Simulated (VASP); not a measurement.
# Be3Se2S (P6/mmm) in VASP: a series of runs, part 2 of 2

VASP 6.6.1. Earlier steps stand in the parts before.

### Step 4. Relaxation of cell and atoms, PBE

This run uses another cell than the first one, of 19.51 Å³/atom, 1.262 times its volume.

Contents of INCAR:

```
SYSTEM = Be3Se2S
  ALGO = Fast
  EDIFF = 1E-4
  EDIFFG = -0.08
  ENCUT = 520
  GGA = PE
  IBRION = 2
  ISIF = 3
  ISMEAR = 0
  LASPH = .TRUE.
  LCHARG = .FALSE.
  LREAL = .FALSE.
  LWAVE = .FALSE.
  NELM = 60
  NSW = 24
  PREC = Normal
  SIGMA = 0.15
```

Contents of KPOINTS:

```
k-points
0
G
  4 4 2
  0 0 0
```

Contents of POSCAR:

```
Be3Se2S
1.0
    4.3934219200      0.0000000000      0.0000000000
   -2.1967109600      3.8048149900      0.0000000000
    0.0000000000      0.0000000000      7.0044974900
Be Se S
3 2 1
Direct
    0.6666666700      0.3333333300      0.6446337100
    0.3333333300      0.6666666700      0.3553662900
    0.0000000000      0.0000000000      0.5000000000
    0.6666666700      0.3333333300      0.2545920000
    0.3333333300      0.6666666700      0.7454080000
    0.0000000000      0.0000000000      0.0000000000
```

Potentials or basis: VASP PAW PBE potentials, release 64 (Be, Se, S).

Launch:

```
$ cat potpaw_PBE.64/Be/POTCAR potpaw_PBE.64/Se/POTCAR potpaw_PBE.64/S/POTCAR > POTCAR
$ mpirun -np 1 vasp_std > vasp.out
```

OUTCAR:

```text
SYSTEM = Be3Se2S
   EDIFF = 1E-4
   EDIFFG = -0.08
   ENCUT = 520
   GGA = PE
   IBRION = 2
   ISIF = 3
   ISMEAR = 0
   LASPH = .TRUE.
   LREAL = .FALSE.
   NELM = 60
   NSW = 24
   PREC = Normal

 ion  position               nearest neighbor table
   1  0.667  0.333  0.645-
   2  0.333  0.667  0.355-
   3  0.000  0.000  0.500-
   4  0.667  0.333  0.255-
   5  0.333  0.667  0.745-
   6  0.000  0.000  0.000-

  LATTYP: Found a hexagonal cell.
 ALAT       =     4.3934219200
 C/A-ratio  =     1.5943147773

  Lattice vectors:

 A1 = (   4.3934219200,   0.0000000000,   0.0000000000)
 A2 = (  -2.1967109600,   3.8048149900,   0.0000000000)
 A3 = (   0.0000000000,   0.0000000000,   7.0044974900)

Analysis of symmetry for initial positions (statically):
=====================================================================
 Subroutine PRICEL returns:
 Original cell was already a primitive cell.

 Routine SETGRP: Setting up the symmetry group for a
 hexagonal supercell.

 Subroutine GETGRP returns: Found 12 space group operations
 (whereof 12 operations were pure point group operations)
 out of a pool of 24 trial point group operations.

The static configuration has the point symmetry D_3d.

Analysis of symmetry for dynamics (positions and initial velocities):
=====================================================================
 Subroutine PRICEL returns:
 Original cell was already a primitive cell.

 Routine SETGRP: Setting up the symmetry group for a
 hexagonal supercell.

 Subroutine GETGRP returns: Found 12 space group operations
 (whereof 12 operations were pure point group operations)
 out of a pool of 24 trial point group operations.

The dynamic configuration has the point symmetry D_3d.

 Subroutine INISYM returns: Found 12 space group operations
 (whereof 12 operations are pure point group operations),
 and found     1 'primitive' translations

----------------------------------------------------------------------------------------

                                     Primitive cell

  volume of cell :     117.0883

  direct lattice vectors                    reciprocal lattice vectors
     4.393421920  0.000000000  0.000000000     0.227613013  0.131412434  0.000000000
    -2.196710960  3.804814990  0.000000000     0.000000000  0.262824869  0.000000000
     0.000000000  0.000000000  7.004497490     0.000000000  0.000000000  0.142765416

  length of vectors
     4.393421920  4.393421918  7.004497490     0.262824869  0.262824869  0.142765416

  position of ions in fractional coordinates (direct lattice)
     0.666666670  0.333333330  0.644633710
     0.333333330  0.666666670  0.355366290
     0.000000000  0.000000000  0.500000000
     0.666666670  0.333333330  0.254592000
     0.333333330  0.666666670  0.745408000
     0.000000000  0.000000000  0.000000000

  ion indices of the primitive-cell ions
   primitive index   ion index
                 1           1
                 2           2
                 3           3
                 4           4
                 5           5
                 6           6

----------------------------------------------------------------------------------------

 KPOINTS: k-points

Automatic generation of k-mesh.
 Grid dimensions read from file:
 generate k-points for:    4    4    2

 Generating k-lattice:

  Cartesian coordinates                     Fractional coordinates (reciprocal lattice)
     0.056903253  0.032853109  0.000000000     0.250000000  0.000000000  0.000000000
     0.000000000  0.065706217  0.000000000     0.000000000  0.250000000  0.000000000
     0.000000000  0.000000000  0.071382708     0.000000000  0.000000000  0.500000000

  Length of vectors
     0.065706217  0.065706217  0.071382708

  Shift w.r.t. Gamma in fractional coordinates (k-lattice)
     0.000000000  0.000000000  0.000000000

 Subroutine IBZKPT returns following result:
 ===========================================

 Found      8 irreducible k-points:

 Following reciprocal coordinates:
            Coordinates               Weight
  0.000000  0.000000  0.000000      1.000000
  0.250000  0.000000  0.000000      6.000000
  0.500000  0.000000  0.000000      3.000000
  0.250000  0.250000  0.000000      6.000000
  0.000000  0.000000  0.500000      1.000000
  0.250000  0.000000  0.500000      6.000000
  0.500000  0.000000  0.500000      3.000000
  0.250000  0.250000  0.500000      6.000000
   k-points           NKPTS =      8   k-points in BZ     NKDIM =      8   number of bands    NBANDS=     16
   number of dos      NEDOS =    301   number of ions     NIONS =      6
   total plane-waves  NPLWV =  31360
   dimension x,y,z NGX =    28 NGY =   28 NGZ =   40
   dimension x,y,z NGXF=    56 NGYF=   56 NGZF=   80
   ions per type =               3   2   1
   NGX,Y,Z   is equivalent  to a cutoff of  10.60, 10.60,  9.49 a.u.
   NGXF,Y,Z  is equivalent  to a cutoff of  21.19, 21.19, 18.99 a.u.
 SYSTEM =  Be3Se2S
   PREC   = normal    normal or accurate (medium, high low for compatibility)
   ISTART =      0    job   : 0-new  1-cont  2-samecut
   ICHARG =      2    charge: 1-file 2-atom 10-const
   ISPIN  =      1    spin polarized calculation?
   LNONCOLLINEAR =      F non collinear calculations
   LSORBIT =      F    spin-orbit coupling
   LASPH  =      T    aspherical Exc in radial PAW
   ENCUT  =  520.0 eV  38.22 Ry    6.18 a.u.   8.17  8.17 13.02*2*pi/ulx,y,z
   NELM   =     60;   NELMIN=  2; NELMDL= -5     # of ELM steps
   EDIFF  = 0.1E-03   stopping-criterion for ELM
   LREAL  =      F    real-space projection
   EDIFFG = -.8E-01   stopping-criterion for IOM
   NSW    =     24    number of steps for IOM
   IBRION =      2    ionic relax: 0-MD 1-quasi-New 2-CG
   NFREE  =      1    steps in history (QN), initial steepest desc. (CG)
   ISIF   =      3    stress and relaxation
   ISYM   =      2    0-nonsym 1-usesym 2-fastsym
   POTIM  = 0.5000    time-step for ionic-motion
   TEBEG  =    0.0;   TEEND  =   0.0 temperature during run
   PSTRESS=    0.0 pullay stress
   NELECT =      24.0000    total number of electrons
   NUPDOWN=      -1.0000    fix difference up-down
   EMIN   =  10.00;   EMAX   =-10.00  energy-range for DOS
   EFERMI =   0.00;   METHOD = LEGACY
   ISMEAR =     0;   SIGMA  =   0.15  broadening in eV -4-tet -1-fermi 0-gaus
   EFERMI_NEDOS =   21; number of points for ismear=-14 and -15
   IALGO  =     68    algorithm
   IMIX   =      4    mixing-type and parameters
     AMIX     =   0.40;   BMIX     =  1.00
     AMIX_MAG =   1.60;   BMIX_MAG =  1.00
  volume/ion in A,a.u.               =      19.51       131.69
  Fermi-wavevector in a.u.,A,eV,Ry     =   0.965252  1.824062 12.676707  0.931712
  Thomas-Fermi vector in A             =   2.094953
   LORBIT       =      0    0 simple, 1 ext, 2 COOP (PROOUT), +10 PAW based schemes
   GGA     = PE    functional components
   LHFCALC =     F    Hartree Fock is set to
   AEXX    =    0.0000 exact exchange contribution
   IVDW    =     0    specifies the selected vdW correction
   LEPSILON=     F    determine dielectric tensor
   LRPA    =     F    only Hartree local field effects (RPA)
 conjugate gradient relaxation of ions
 non-spin polarized calculation
 RMM-DIIS sequential band-by-band and
 Gauss-broadening in eV      SIGMA  =   0.15
  energy-cutoff  :      520.00
  volume of cell :      117.09
 maximum number of plane-waves:      3176
   NGX = 17   NGY = 17   NGZ = 27

--------------------------------------- Ionic step        1  -------------------------------------------

 number of electron      23.9999995 magnetization

 Free energy of the ion-electron system (eV)
  ---------------------------------------------------
  ext. energy  EPLUGINS =         0.00000000
  ---------------------------------------------------
  free energy    TOTEN  =       -18.30687249 eV

  energy without entropy =      -18.25628241  energy(sigma->0) =      -18.28157745

 E-fermi :   3.2571     XC(G=0):  -9.1294

 val. band max:        3.2359861463   @ k =   0.2500   0.2500   0.0000
 cond. band min:       3.2841426008   @ k =   0.0000   0.0000   0.0000
 fundamental gap:      0.0481564545
 Fermi energy:         3.2570880455
[... 413 lines left out ...]
      3      -5.8838      2.00000
      4      -1.9280      2.00000
      5      -1.1240      2.00000
      6      -0.7468      2.00000
[... 8 lines left out ...]
     15       7.4458      0.00000
     16       8.5884      0.00000

[... ionic steps 4 to 14 ...]

--------------------------------------- Ionic step       15  -------------------------------------------

 number of electron      23.9999993 magnetization

------------------------ aborting loop because EDIFF is reached ----------------------------------------
[... 75 lines left out ...]
--------------------------------------- Ionic step       17  -------------------------------------------

 number of electron      23.9999993 magnetization

 Free energy of the ion-electron system (eV)
  ---------------------------------------------------
  ext. energy  EPLUGINS =         0.00000000
  ---------------------------------------------------
  free energy    TOTEN  =       -20.46068005 eV

  energy without entropy =      -20.43687615  energy(sigma->0) =      -20.44877810

 E-fermi :   5.8059     XC(G=0): -10.1878

 val. band max:        5.7859556458   @ k =   0.0000   0.0000   0.0000
 cond. band min:       6.3641201331   @ k =   0.2500   0.0000   0.5000
 fundamental gap:      0.5781644872
 Fermi energy:         5.8058500368
[... 183 lines left out ...]
  FREE ENERGIE OF THE ION-ELECTRON SYSTEM (eV)
  ---------------------------------------------------
  free  energy   TOTEN  =       -20.4606800481 eV

  energy  without entropy=      -20.4368761495  energy(sigma->0) =      -20.44877810

 reached required accuracy - stopping structural energy minimisation
```

Wall time 87 s (1 thread of Intel Xeon Platinum 8488C (Sapphire Rapids), shared host); peak memory 0.19 GiB.

What came out:

| Item | Value |
| --- | --- |
| Free energy | -20.4607 eV |
| Relaxed volume | 14.75 Å³/atom |
| Relaxed cell | a = 3.647 Å, b = 3.647 Å, c = 7.681 Å, α = 90.00°, β = 90.00°, γ = 120.00° |
| Space group after relaxing (to 0.05 Å) | P-3m1 (No. 164) |
| Energy gained by relaxing | 359.0 meV/atom |
| Ionic steps | 17 |
| Pressure after relaxing | -0.2 GPa |
| Largest force after relaxing | 0.029 eV/Å |
| Band gap on the k mesh | none (metal or under the smearing width) |

Forces on the atoms (eV/Å):
```
Be   0.000  0.000 -0.010
Be   0.000  0.000  0.010
Be   0.000  0.000  0.000
Se   0.000  0.000 -0.029
Se   0.000  0.000  0.029
S    0.000  0.000  0.000
```

The path:
```
step  energy change (eV)  largest force (eV/Å)  pressure (GPa)  volume (Å³)
   1              0.0000                0.9602          -11.75       117.09
   2             -1.3731                0.3332           -2.96        94.42
   3             -1.4481                0.2560            0.74        89.67
   4             -1.4494                0.2558            1.24        89.06
   5             -1.6138                0.2970            1.22        89.05
   6             -1.8816                0.9280            2.42        88.31
   7             -2.0000                0.5807           -1.07        91.71
   8             -2.0104                0.4531           -2.00        92.78
   9             -2.0763                0.2916           -1.18        90.79
  10             -2.0987                0.2480           -0.42        89.26
  11             -2.0997                0.2383           -0.34        88.88
  12             -2.1196                0.2312            0.31        88.07
  13             -2.1284                0.2050            1.28        86.92
  14             -2.1393                0.1506            0.35        87.85
  15             -2.1412                0.1184           -0.17        88.42
  16             -2.1478                0.0922           -0.23        88.44
  17             -2.1538                0.0290           -0.25        88.48
```

Final structure:
```xyz
6
Lattice="3.6470 0.0000 0.0000 -1.8235 3.1584 0.0000 0.0000 0.0000 7.6812" Properties=species:S:1:pos:R:3 pbc="T T T"
Be    1.8235    1.0528    4.6169
Be    0.0000    2.1056    3.0643
Be   -1.8235    3.1584    3.8406
Se    1.8235    1.0528    1.9386
Se    0.0000    2.1056    5.7427
S    -1.8235    3.1584    0.0000
```

Levels at points of the mesh, in eV from the Fermi level:
```tsv
k point	band 9	band 10	band 11	band 12	band 13	band 14	band 15	band 16
(0.00, 0.00, 0.00)	-2.18	-0.26	-0.02	-0.02	0.77	0.77	0.99	2.44
(0.50, 0.00, 0.00)	-3.06	-2.28	-1.37	-1.32	-0.84	1.29	1.75	2.43
(0.00, 0.00, 0.50)	-1.94	-1.79	-0.35	-0.35	0.72	0.72	1.81	1.95
(0.50, 0.00, 0.50)	-3.65	-3.36	-0.72	-0.15	0.57	1.11	1.20	1.50
```

Caveat: the k mesh is coarse (spacing up to 0.45 Å⁻¹), so the values aren't converged; the volume moved by over 15 % at a fixed basis, so the end points are rough; the relaxation stopped at a loose force limit of 0.08 eV/Å, so its end isn't a converged minimum.

### Step 5. Relaxation of cell and atoms, PBE

This run uses another cell than the first one, of 16.19 Å³/atom, 1.048 times its volume.

INCAR is that of step 4.

Contents of KPOINTS:

```
k-points
0
G
  5 5 2
  0 0 0
```

Contents of POSCAR:

```
Be3Se2S
1.0
    3.5780000000      0.0000000000      0.0000000000
   -1.7890000000      3.0986388900      0.0000000000
    0.0000000000      0.0000000000      8.7640000000
Be Se S
3 2 1
Direct
    0.3333333300      0.6666666700      0.9166700000
    0.0000000000      0.0000000000      0.2500000000
    0.6666666700      0.3333333300      0.5833300000
    0.3333333300      0.6666666700      0.6666700000
    0.6666666700      0.3333333300      0.3333300000
    0.0000000000      0.0000000000      0.0000000000
```

Launch:

```
$ cat potpaw_PBE.64/Be/POTCAR potpaw_PBE.64/Se/POTCAR potpaw_PBE.64/S/POTCAR > POTCAR
$ mpirun -np 1 vasp_std > vasp.out
```

It took 32 s on 1 thread of Intel Xeon Platinum 8488C (Sapphire Rapids), shared host; peak memory 0.16 GiB.

Results (log left out):

```
Free energy                            : -27.6103 eV
Relaxed volume                         : 16.42 Å³/atom
Relaxed cell                           : a = 3.597 Å, b = 3.597 Å, c = 8.791 Å, α = 90.00°, β = 90.00°, γ = 120.00°
Space group after relaxing (to 0.05 Å) : P3m1 (No. 156)
Energy gained by relaxing              : 12.8 meV/atom
Ionic steps                            : 8
Pressure after relaxing                : 0.0 GPa
Largest force after relaxing           : 0.020 eV/Å
Band gap on the k mesh                 : 2.89 eV, indirect (least direct gap 4.03 eV)
```

Forces on the atoms (eV/Å):
```
Be   0.000  0.000 -0.003
Be   0.000  0.000 -0.012
Be   0.000  0.000 -0.006
Se   0.000  0.000  0.020
Se   0.000  0.000 -0.002
S    0.000  0.000  0.003
```

Step by step:
| step | energy change (eV) | largest force (eV/Å) | pressure (GPa) | volume (Å³) |
| --- | --- | --- | --- | --- |
| 1 | 0.0000 | 0.7560 | 1.40 | 97.17 |
| 2 | -0.0489 | 0.4080 | -0.41 | 99.16 |
| 3 | -0.0554 | 0.2594 | -1.19 | 100.21 |
| 4 | -0.0734 | 0.1752 | -0.46 | 98.88 |
| 5 | -0.0728 | 0.1761 | 0.55 | 97.64 |
| 6 | -0.0753 | 0.1296 | 0.32 | 98.19 |
| 7 | -0.0753 | 0.1384 | 0.20 | 98.32 |
| 8 | -0.0768 | 0.0195 | 0.03 | 98.52 |

Final structure:
```
Be Se S
1.0
     3.59730    0.00000    0.00000
    -1.79865    3.11535    0.00000
     0.00000    0.00000    8.79106
Be Se S
3 2 1
Direct
  0.33333 0.66667 0.92664
  0.00000 0.00000 0.24004
  0.66667 0.33333 0.58341
  0.33333 0.66667 0.67083
  0.66667 0.33333 0.32886
  0.00000 0.00000 0.00023
```

Levels at points of the mesh, in eV from the valence-band top:
| k point | band 9 | band 10 | band 11 | band 12 | band 13 | band 14 | band 15 | band 16 |
| --- | --- | --- | --- | --- | --- | --- | --- | --- |
| (0.00, 0.00, 0.00) | -0.67 | -0.21 | 0.00 | 0.00 | 4.03 | 4.69 | 4.71 | 4.98 |
| (0.00, 0.00, 0.50) | -0.51 | -0.51 | -0.17 | -0.17 | 4.13 | 4.70 | 4.83 | 5.35 |

Caveat: an odd mesh through Γ misses points on the zone boundary, where band edges often lie; the relaxation stopped at a loose force limit of 0.08 eV/Å, so its end isn't a converged minimum. Expect the measured gap to be larger: semilocal functionals such as PBE lack the derivative discontinuity.

### Step 6. Overview

```tsv
k mesh	mesh quality	gap on the mesh (eV)	pressure (GPa)	relaxed volume (Å³/atom)	largest force (eV/Å)
3 × 3 × 4	coarse	none	-0.3	16.55	-
4 × 4 × 2	coarse	none	-0.2	14.75	0.03
5 × 5 × 2	not flagged	2.89	0.0	16.42	0.02
```

Alike in all rows: task relaxation of cell and atoms; level PBE; potentials or basis VASP PAW PBE potentials, release 64 (Be, Se, S); no spin polarisation; cell relaxed; cutoff (eV) 520; smearing gaussian 0.15 eV.

Caveats: some runs use coarse meshes; the relaxation stopped at a loose force limit of 0.08 eV/Å, so its end isn't a converged minimum; the volume moved by over 15 % at a fixed basis, so the end points are rough (some runs); an odd mesh through Γ misses points on the zone boundary, where band edges often lie (some runs).

Absolute energies hang on the potentials; compare differences alone.
